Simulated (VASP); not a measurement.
# Nb₁₂O: drag along a line

Nb₁₂O, slab, 13 atoms in the cell. PBE, constrained relaxations along a path; PAW potentials Nb_sv, O (PBE set).

Path: drag along a line, O hops from a hollow site to the next hollow site of Nb(100).

## Input

INCAR:
```
PREC = Normal
ENCUT = 400
EDIFF = 1E-6
ISMEAR = 1
SIGMA = 0.1
LREAL = F
LASPH = T
NELM = 100
ALGO = Normal
LWAVE = F
LCHARG = F
IBRION = 2
NSW = 60
ISIF = 2
EDIFFG = -0.03
POTIM = 0.5
KPAR = 2
```

KPOINTS:
```
k-points
0
Gamma
  3 3 1
```

POSCAR.step1:
```
Nb12O
1.0
    6.6558000000      0.0000000000      0.0000000000
    0.0000000000      6.6558000000      0.0000000000
    0.0000000000      0.0000000000     18.4979000000
Nb O
12 1
Selective dynamics
Direct
    0.0000000000      0.0000000000      0.3243611437  F F F
    0.5000000000      0.0000000000      0.3243611437  F F F
    0.0000000000      0.5000000000      0.3243611437  F F F
    0.5000000000      0.5000000000      0.3243611437  F F F
    0.2500000000      0.2500000000      0.4143145979  T T T
    0.7500000000      0.2500000000      0.4143145979  T T T
    0.2500000000      0.7500000000      0.4143145979  T T T
    0.7500000000      0.7500000000      0.4143145979  T T T
    0.0000000000      0.0000000000      0.5042680520  T T T
    0.5000000000      0.0000000000      0.5042680520  T T T
    0.0000000000      0.5000000000      0.5042680520  T T T
    0.5000000000      0.5000000000      0.5042680520  T T T
    0.2500000000      0.2500000000      0.5312981474  F T T
```

POSCAR.step2:
```
Nb12O
1.0
    6.6558000000      0.0000000000      0.0000000000
    0.0000000000      6.6558000000      0.0000000000
    0.0000000000      0.0000000000     18.4979000000
Nb O
12 1
Selective dynamics
Direct
    0.0000000000      0.0000000000      0.3243611437  F F F
    0.5000000000      0.0000000000      0.3243611437  F F F
    0.0000000000      0.5000000000      0.3243611437  F F F
    0.5000000000      0.5000000000      0.3243611437  F F F
    0.2500000000      0.2500000000      0.4143145979  T T T
    0.7500000000      0.2500000000      0.4143145979  T T T
    0.2500000000      0.7500000000      0.4143145979  T T T
    0.7500000000      0.7500000000      0.4143145979  T T T
    0.0000000000      0.0000000000      0.5042680520  T T T
    0.5000000000      0.0000000000      0.5042680520  T T T
    0.0000000000      0.5000000000      0.5042680520  T T T
    0.5000000000      0.5000000000      0.5042680520  T T T
    0.1500000000      0.2500000000      0.5312981474  F T T
```

POSCAR.step3:
```
Nb12O
1.0
    6.6558000000      0.0000000000      0.0000000000
    0.0000000000      6.6558000000      0.0000000000
    0.0000000000      0.0000000000     18.4979000000
Nb O
12 1
Selective dynamics
Direct
    0.0000000000      0.0000000000      0.3243611437  F F F
    0.5000000000      0.0000000000      0.3243611437  F F F
    0.0000000000      0.5000000000      0.3243611437  F F F
    0.5000000000      0.5000000000      0.3243611437  F F F
    0.2500000000      0.2500000000      0.4143145979  T T T
    0.7500000000      0.2500000000      0.4143145979  T T T
    0.2500000000      0.7500000000      0.4143145979  T T T
    0.7500000000      0.7500000000      0.4143145979  T T T
    0.0000000000      0.0000000000      0.5042680520  T T T
    0.5000000000      0.0000000000      0.5042680520  T T T
    0.0000000000      0.5000000000      0.5042680520  T T T
    0.5000000000      0.5000000000      0.5042680520  T T T
    0.0750000000      0.2500000000      0.5312981474  F T T
```

POSCAR.step4:
```
Nb12O
1.0
    6.6558000000      0.0000000000      0.0000000000
    0.0000000000      6.6558000000      0.0000000000
    0.0000000000      0.0000000000     18.4979000000
Nb O
12 1
Selective dynamics
Direct
    0.0000000000      0.0000000000      0.3243611437  F F F
    0.5000000000      0.0000000000      0.3243611437  F F F
    0.0000000000      0.5000000000      0.3243611437  F F F
    0.5000000000      0.5000000000      0.3243611437  F F F
    0.2500000000      0.2500000000      0.4143145979  T T T
    0.7500000000      0.2500000000      0.4143145979  T T T
    0.2500000000      0.7500000000      0.4143145979  T T T
    0.7500000000      0.7500000000      0.4143145979  T T T
    0.0000000000      0.0000000000      0.5042680520  T T T
    0.5000000000      0.0000000000      0.5042680520  T T T
    0.0000000000      0.5000000000      0.5042680520  T T T
    0.5000000000      0.5000000000      0.5042680520  T T T
    0.0000000000      0.2500000000      0.5312981474  F T T
```

POSCAR.step5:
```
Nb12O
1.0
    6.6558000000      0.0000000000      0.0000000000
    0.0000000000      6.6558000000      0.0000000000
    0.0000000000      0.0000000000     18.4979000000
Nb O
12 1
Selective dynamics
Direct
    0.0000000000      0.0000000000      0.3243611437  F F F
    0.5000000000      0.0000000000      0.3243611437  F F F
    0.0000000000      0.5000000000      0.3243611437  F F F
    0.5000000000      0.5000000000      0.3243611437  F F F
    0.2500000000      0.2500000000      0.4143145979  T T T
    0.7500000000      0.2500000000      0.4143145979  T T T
    0.2500000000      0.7500000000      0.4143145979  T T T
    0.7500000000      0.7500000000      0.4143145979  T T T
    0.0000000000      0.0000000000      0.5042680520  T T T
    0.5000000000      0.0000000000      0.5042680520  T T T
    0.0000000000      0.5000000000      0.5042680520  T T T
    0.5000000000      0.5000000000      0.5042680520  T T T
   -0.0750000000      0.2500000000      0.5312981474  F T T
```

POSCAR.step6:
```
Nb12O
1.0
    6.6558000000      0.0000000000      0.0000000000
    0.0000000000      6.6558000000      0.0000000000
    0.0000000000      0.0000000000     18.4979000000
Nb O
12 1
Selective dynamics
Direct
    0.0000000000      0.0000000000      0.3243611437  F F F
    0.5000000000      0.0000000000      0.3243611437  F F F
    0.0000000000      0.5000000000      0.3243611437  F F F
    0.5000000000      0.5000000000      0.3243611437  F F F
    0.2500000000      0.2500000000      0.4143145979  T T T
    0.7500000000      0.2500000000      0.4143145979  T T T
    0.2500000000      0.7500000000      0.4143145979  T T T
    0.7500000000      0.7500000000      0.4143145979  T T T
    0.0000000000      0.0000000000      0.5042680520  T T T
    0.5000000000      0.0000000000      0.5042680520  T T T
    0.0000000000      0.5000000000      0.5042680520  T T T
    0.5000000000      0.5000000000      0.5042680520  T T T
   -0.1500000000      0.2500000000      0.5312981474  F T T
```

POSCAR.step7:
```
Nb12O
1.0
    6.6558000000      0.0000000000      0.0000000000
    0.0000000000      6.6558000000      0.0000000000
    0.0000000000      0.0000000000     18.4979000000
Nb O
12 1
Selective dynamics
Direct
    0.0000000000      0.0000000000      0.3243611437  F F F
    0.5000000000      0.0000000000      0.3243611437  F F F
    0.0000000000      0.5000000000      0.3243611437  F F F
    0.5000000000      0.5000000000      0.3243611437  F F F
    0.2500000000      0.2500000000      0.4143145979  T T T
    0.7500000000      0.2500000000      0.4143145979  T T T
    0.2500000000      0.7500000000      0.4143145979  T T T
    0.7500000000      0.7500000000      0.4143145979  T T T
    0.0000000000      0.0000000000      0.5042680520  T T T
    0.5000000000      0.0000000000      0.5042680520  T T T
    0.0000000000      0.5000000000      0.5042680520  T T T
    0.5000000000      0.5000000000      0.5042680520  T T T
   -0.2500000000      0.2500000000      0.5312981474  F T T
```

Commands (each step's output is kept before the next begins):
```
cat potpaw_PBE.64/Nb_sv/POTCAR potpaw_PBE.64/O/POTCAR > POTCAR
cp POSCAR.step1 POSCAR
mpirun -np 8 vasp_std > vasp.out
cp POSCAR.step2 POSCAR
mpirun -np 8 vasp_std > vasp.out
cp POSCAR.step3 POSCAR
mpirun -np 8 vasp_std > vasp.out
cp POSCAR.step4 POSCAR
mpirun -np 8 vasp_std > vasp.out
cp POSCAR.step5 POSCAR
mpirun -np 8 vasp_std > vasp.out
cp POSCAR.step6 POSCAR
mpirun -np 8 vasp_std > vasp.out
cp POSCAR.step7 POSCAR
mpirun -np 8 vasp_std > vasp.out
```

## Result

- Barrier (eV): 0.233
- Ionic steps, all stages: 147
- Electronic steps, all stages: 2061

Energy along the pull:

| Share of the way | Energy above the start (eV) |
|---|---|
| 0 | 0.000 |
| 0.2 | 0.081 |
| 0.35 | 0.230 |
| 0.5 | 0.147 |
| 0.65 | 0.230 |
| 0.8 | 0.082 |
| 1 | 0.000 |

The slab is body-centred cubic Nb(100), in-plane cell 6.66 × 6.66 Å, with 3 × 3 k points.

Limits: the adatom repeats in each 2 x 2 surface cell, and the slab has three layers.

VASP 6.6.1 took 2660 s on 8 cores (AMD EPYC 9R45 (Zen 5)), a shared host.
